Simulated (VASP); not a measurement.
Here is the system:

```yaml
crystal:
  lattice:
    - [9.56936, 0.00000, 0.00000]
    - [0.00000, 3.90668, 0.00000]
    - [0.00000, 0.00000, 23.87389]
  atoms:
    - { symbol: Ca, position: [0.82803, 0.25000, 0.33955] }
    - { symbol: Ca, position: [0.15929, 0.75000, 0.38338] }
    - { symbol: Ca, position: [0.49964, 0.25000, 0.42983] }
    - { symbol: Ca, position: [0.83244, 0.75000, 0.47625] }
    - { symbol: Ca, position: [0.16756, 0.25000, 0.52375] }
    - { symbol: Ca, position: [0.50036, 0.75000, 0.57017] }
    - { symbol: Ca, position: [0.84071, 0.25000, 0.61662] }
    - { symbol: Ca, position: [0.17197, 0.75000, 0.66045] }
```

The numbers are results of PBE GGA, VASP's PBE PAW potentials (set 64) (plane waves; VASP), not measurements. Numerical set-up: PREC = Normal, 400 eV cut-off, 3×7×1 Γ-centred mesh, first-order Methfessel-Paxton smearing of 0.10 eV, potentials Ca_sv.

Question: Estimate the energy per atom (σ→0), band gap (on the k-mesh) with the smallest direct gap where there is one.

Answer: 
```yaml
band gap (on the k-mesh): none (metal, semimetal or under 0.01 eV)
energy per atom (σ→0): -1.626 eV/atom
```

The cell is a thin slab with vacuum, built from Ca (fcc): (211) face.
